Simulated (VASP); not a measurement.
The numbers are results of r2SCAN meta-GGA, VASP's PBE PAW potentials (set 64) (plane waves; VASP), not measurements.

VASP ran on this input.

**INCAR**
```
! general
SYSTEM  = Ti3Si
PREC    = Accurate
ENCUT   = 400
LREAL   = F
LASPH   = T

! electronic loop
EDIFF   = 1E-6
NELM    = 100
ALGO    = Normal
LMAXMIX = 4
LMIXTAU = T

! smearing
ISMEAR  = 1
SIGMA   = 0.1

! functional
METAGGA = R2SCAN

! ions
IBRION  = 2
NSW     = 60
ISIF    = 3
EDIFFG  = -0.02

! output
LWAVE   = F
LCHARG  = F
```

### POSCAR
```
Ti3Si
1.0
  5.5790948057   0.0000000000   0.0000000000
 -2.7895474028   4.8316383018   0.0000000000
  0.0000000000   0.0000000000   4.4621627101
Ti Si
6 2
direct
  0.3434340290   0.1717170145   0.7500000000
  0.6565659710   0.8282829855   0.2500000000
  0.1717170145   0.3434340290   0.2500000000
  0.8282829855   0.6565659710   0.7500000000
  0.8282829855   0.1717170145   0.7500000000
  0.1717170145   0.8282829855   0.2500000000
  0.3333330000   0.6666670000   0.7500000000
  0.6666670000   0.3333330000   0.2500000000
```

**KPOINTS**
```
kpoints
0
G
6 6 6
```

POTCAR, in this order: Ti_sv Si (PBE.64 set). Program: vasp_std.

The run wrote:

### OSZICAR
```
       N       E                     dE             d eps       ncg     rms          rms(c)
DAV:   1     0.985896831126E+03    0.98590E+03   -0.35185E+04  2704   0.178E+03
DAV:   2     0.302547401116E+02   -0.95564E+03   -0.93614E+03  2688   0.583E+02
DAV:   3    -0.105094396396E+03   -0.13535E+03   -0.13027E+03  4288   0.190E+02
DAV:   4    -0.124497305484E+03   -0.19403E+02   -0.18964E+02  4048   0.624E+01
DAV:   5    -0.125930832585E+03   -0.14335E+01   -0.14191E+01  4264   0.149E+01    0.293E+01
DAV:   6    -0.102554312208E+03    0.23377E+02   -0.66362E+01  3360   0.663E+01    0.637E+00
DAV:   7    -0.959423715259E+02    0.66119E+01   -0.56826E+00  3472   0.151E+01    0.387E+00
DAV:   8    -0.995377639183E+02   -0.35954E+01   -0.31115E+00  2984   0.114E+01    0.217E+00
DAV:   9    -0.990785791171E+02    0.45918E+00   -0.12480E+00  3040   0.860E+00    0.638E-01
DAV:  10    -0.986385703507E+02    0.44001E+00   -0.50456E-01  3480   0.343E+00    0.111E+00
DAV:  11    -0.985799235368E+02    0.58647E-01   -0.26014E-02  3504   0.120E+00    0.958E-01
DAV:  12    -0.989970726714E+02   -0.41715E+00   -0.36932E-01  2880   0.396E+00    0.213E-01
DAV:  13    -0.990017860416E+02   -0.47134E-02   -0.29876E-02  3696   0.901E-01    0.266E-01
DAV:  14    -0.989954655539E+02    0.63205E-02   -0.28070E-03  3624   0.264E-01    0.299E-01
DAV:  15    -0.990056001423E+02   -0.10135E-01   -0.18757E-02  3112   0.766E-01    0.208E-01
DAV:  16    -0.990056302423E+02   -0.30100E-04   -0.39949E-03  3680   0.285E-01    0.566E-02
DAV:  17    -0.990060229580E+02   -0.39272E-03   -0.36743E-04  3688   0.106E-01    0.402E-02
DAV:  18    -0.990058123006E+02    0.21066E-03   -0.92074E-05  3520   0.725E-02    0.399E-02
DAV:  19    -0.990064586846E+02   -0.64638E-03   -0.28517E-04  3048   0.105E-01    0.858E-03
DAV:  20    -0.990064378868E+02    0.20798E-04   -0.68563E-05  3600   0.491E-02    0.547E-03
DAV:  21    -0.990064378115E+02    0.75226E-07   -0.32609E-06  2600   0.817E-03
   1 F= -.99006438E+02 E0= -.99006417E+02  d E =-.990064E+02
       N       E                     dE             d eps       ncg     rms          rms(c)
DAV:   1    -0.101554041811E+03   -0.25476E+01   -0.72335E+01  3152   0.804E+01    0.126E+01
DAV:   2    -0.992897438192E+02    0.22643E+01   -0.19154E+01  3464   0.312E+01    0.531E+00
DAV:   3    -0.989426643976E+02    0.34708E+00   -0.19812E+00  3304   0.600E+00    0.117E+00
DAV:   4    -0.988105903465E+02    0.13207E+00   -0.52555E-01  3008   0.407E+00    0.553E-01
DAV:   5    -0.989659388300E+02   -0.15535E+00   -0.11611E-01  3008   0.194E+00    0.342E-01
DAV:   6    -0.989970422642E+02   -0.31103E-01   -0.22770E-01  3680   0.149E+00    0.706E-01
DAV:   7    -0.990023562018E+02   -0.53139E-02   -0.18061E-02  3088   0.744E-01    0.489E-01
DAV:   8    -0.990030656735E+02   -0.70947E-03   -0.15288E-03  3584   0.217E-01    0.347E-01
DAV:   9    -0.990034194650E+02   -0.35379E-03   -0.19463E-03  3336   0.252E-01    0.248E-01
DAV:  10    -0.990038074136E+02   -0.38795E-03   -0.60073E-04  3000   0.186E-01    0.137E-01
DAV:  11    -0.990039219675E+02   -0.11455E-03   -0.11998E-04  3160   0.687E-02    0.824E-02
DAV:  12    -0.990039453045E+02   -0.23337E-04   -0.37164E-05  3168   0.401E-02    0.577E-02
DAV:  13    -0.990039945202E+02   -0.49216E-04   -0.63910E-05  2952   0.524E-02    0.740E-03
DAV:  14    -0.990039998358E+02   -0.53156E-05   -0.12247E-05  2984   0.147E-02    0.650E-03
DAV:  15    -0.990040011156E+02   -0.12798E-05   -0.89267E-07  1824   0.808E-03    0.643E-03
DAV:  16    -0.990040016223E+02   -0.50664E-06   -0.97015E-07  1720   0.662E-03
   2 F= -.99004002E+02 E0= -.99004271E+02  d E =0.243619E-02
       N       E                     dE             d eps       ncg     rms          rms(c)
DAV:   1    -0.996921637288E+02   -0.68816E+00   -0.18457E+01  3088   0.390E+01    0.648E+00
DAV:   2    -0.991201799767E+02    0.57198E+00   -0.41326E+00  3360   0.150E+01    0.284E+00
DAV:   3    -0.990281452096E+02    0.92035E-01   -0.70192E-01  3408   0.358E+00    0.801E-01
DAV:   4    -0.990139232134E+02    0.14222E-01   -0.17571E-01  2920   0.225E+00    0.265E-01
DAV:   5    -0.990213699713E+02   -0.74468E-02   -0.80709E-02  2840   0.186E+00    0.112E-01
DAV:   6    -0.990458186590E+02   -0.24449E-01   -0.55313E-02  3528   0.972E-01    0.362E-01
DAV:   7    -0.990463272570E+02   -0.50860E-03   -0.29174E-03  3336   0.342E-01    0.299E-01
DAV:   8    -0.990472997925E+02   -0.97254E-03   -0.18081E-03  3456   0.226E-01    0.169E-01
DAV:   9    -0.990488117851E+02   -0.15120E-02   -0.76865E-04  3400   0.166E-01    0.941E-02
DAV:  10    -0.990488275466E+02   -0.15761E-04   -0.23051E-04  3424   0.865E-02    0.727E-02
DAV:  11    -0.990488571257E+02   -0.29579E-04   -0.27861E-05  2992   0.292E-02    0.490E-02
DAV:  12    -0.990488681946E+02   -0.11069E-04   -0.34831E-06  2728   0.132E-02    0.386E-02
DAV:  13    -0.990488892639E+02   -0.21069E-04   -0.45041E-05  2920   0.398E-02    0.278E-03
DAV:  14    -0.990488962940E+02   -0.70301E-05   -0.92671E-06  2792   0.141E-02    0.422E-03
DAV:  15    -0.990488929474E+02    0.33467E-05   -0.49146E-07  1680   0.441E-03    0.343E-03
DAV:  16    -0.990488951375E+02   -0.21901E-05   -0.23923E-07  1616   0.407E-03    0.332E-03
DAV:  17    -0.990488933670E+02    0.17705E-05   -0.32696E-07  1608   0.406E-03    0.430E-04
DAV:  18    -0.990488937972E+02   -0.43019E-06   -0.78875E-08  1592   0.238E-03
   3 F= -.99048894E+02 E0= -.99049032E+02  d E =-.424560E-01
```

**OUTCAR**
```
------------------------ aborting loop because EDIFF is reached ----------------------------------------
  FORCE on cell =-STRESS in cart. coord.  units (eV):
  Direction    XX          YY          ZZ          XY          YZ          ZX
  --------------------------------------------------------------------------------------
  Total       -0.0020441     -0.0020441     -0.0285019     -0.0000000      0.0000000      0.0000000
  in kB       -0.0264897     -0.0264897     -0.3693529     -0.0000000      0.0000000      0.0000000
  external PRESSURE =      -0.1407774 kB  Pullay stress =       0.0000000 kB
  volume of cell :      123.64
      direct lattice vectors                 reciprocal lattice vectors
     5.630026577  0.000000000  0.000000000     0.177619055  0.102548399 -0.000000000
    -2.815013288  4.875746522  0.000000000    -0.000000000  0.205096798 -0.000000000
     0.000000000  0.000000000  4.503921563     0.000000000 -0.000000000  0.222028733
 POSITION                                       TOTAL-FORCE (eV/Angst)
 -----------------------------------------------------------------------------------
      1.45038      0.83738      3.37794         0.009255      0.005343      0.000000
      1.36463      4.03837      1.12598        -0.009255     -0.005343     -0.000000
      0.00000      1.67476      1.12598         0.000000      0.010687      0.000000
      2.81501      3.20099      3.37794        -0.000000     -0.010687      0.000000
      4.17965      0.83738      3.37794        -0.009255      0.005343      0.000000
     -1.36463      4.03837      1.12598         0.009255     -0.005343     -0.000000
     -0.00000      3.25050      3.37794        -0.000000      0.000000      0.000000
      2.81502      1.62525      1.12598        -0.000000      0.000000      0.000000
 -----------------------------------------------------------------------------------
    total drift:                               -0.004933      0.002848     -0.000020
  FREE ENERGIE OF THE ION-ELECTRON SYSTEM (eV)
  ---------------------------------------------------
  free  energy   TOTEN  =       -99.0488937972 eV

  energy  without entropy=      -99.0493089453  energy(sigma->0) =      -99.04903218

 reached required accuracy - stopping structural energy minimisation
```
(Selected blocks of OUTCAR.)

**CONTCAR**
```
Ti3Si
   1.00000000000000
     5.6300265766607929    0.0000000000005271    0.0000000000000000
    -2.8150132882794834    4.8757465221818705    0.0000000000000000
     0.0000000000000000    0.0000000000000000    4.5039215633627316
  Ti              Si
     6     2
Direct
     0.3434869797213976    0.1717434898607670    0.7500000000000000
     0.6565130202786024    0.8282565101392331    0.2500000000000000
     0.1717434898607670    0.3434869797215410    0.2500000000000000
     0.8282565101392331    0.6565130202784589    0.7500000000000000
     0.8282565101393765    0.1717434898607670    0.7500000000000000
     0.1717434898606235    0.8282565101392331    0.2500000000000000
     0.3333330000000032    0.6666669999999968    0.7500000000000000
     0.6666669999999968    0.3333330000000032    0.2500000000000000
```

File OUTCAR:
```
 val. band max:        9.5499296734   @ k =   0.0000   0.0000   0.5000

 cond. band min:       9.6176388169   @ k =   0.3333   0.0000   0.3333


 Fermi energy:         9.6060101181

 k-point     1 :       0.0000    0.0000    0.0000
  band No.  band energies     occupation
      1     -49.5227      2.00000
      2     -49.3915      2.00000
      3     -49.3885      2.00000
      4     -49.3884      2.00000
      5     -49.3259      2.00000
      6     -49.3259      2.00000
      7     -25.0555      2.00000
      8     -25.0498      2.00000
      9     -24.9139      2.00000
     10     -24.9139      2.00000
     11     -24.8793      2.00000
     12     -24.8334      2.00000
     13     -24.8334      2.00000
     14     -24.7977      2.00000
     15     -24.7976      2.00000
     16     -24.6601      2.00000
     17     -24.5069      2.00000
     18     -24.5069      2.00000
     19     -24.4349      2.00000
     20     -24.4330      2.00000
     21     -24.2997      2.00000
     22     -24.2997      2.00000
     23     -24.2888      2.00000
     24     -24.2888      2.00000
     25      -0.7037      2.00000
     26       1.4241      2.00000
     27       5.7852      2.00000
     28       5.9588      2.00000
     29       5.9588      2.00000
     30       6.3895      2.00000
     31       6.3895      2.00000
     32       6.6647      2.00000
     33       7.2638      2.00000
     34       7.6238      2.00000
     35       7.7527      2.00000
     36       7.7527      2.00000
     37       8.1495      2.00000
     38       8.1496      2.00000
     39       8.7036      2.00000
     40       9.1480      2.00000
     41      10.0979     -0.00000
     42      10.0980     -0.00000
     43      10.1905     -0.00000
     44      10.2175     -0.00000
     45      10.2176     -0.00000
     46      11.5017     -0.00000
     47      11.5018     -0.00000
     48      11.5808     -0.00000

 k-point     2 :       0.1667    0.0000    0.0000
  band No.  band energies     occupation
...
```

Energy and stress use the plane-wave basis of the starting cell. The run has no spin polarisation. The valence and conduction band edges are read on the 6×6×6 mesh alone, with smearing, so the small distance between them doesn't show that Ti3Si has a gap.

The structure comes from a computed database's Ti3Si entry (P6_3/mmc); how it stands against other phases isn't given here. This run relaxes it. Symmetry was kept, so distortions that lower it aren't found. The start is the result of an earlier pass.
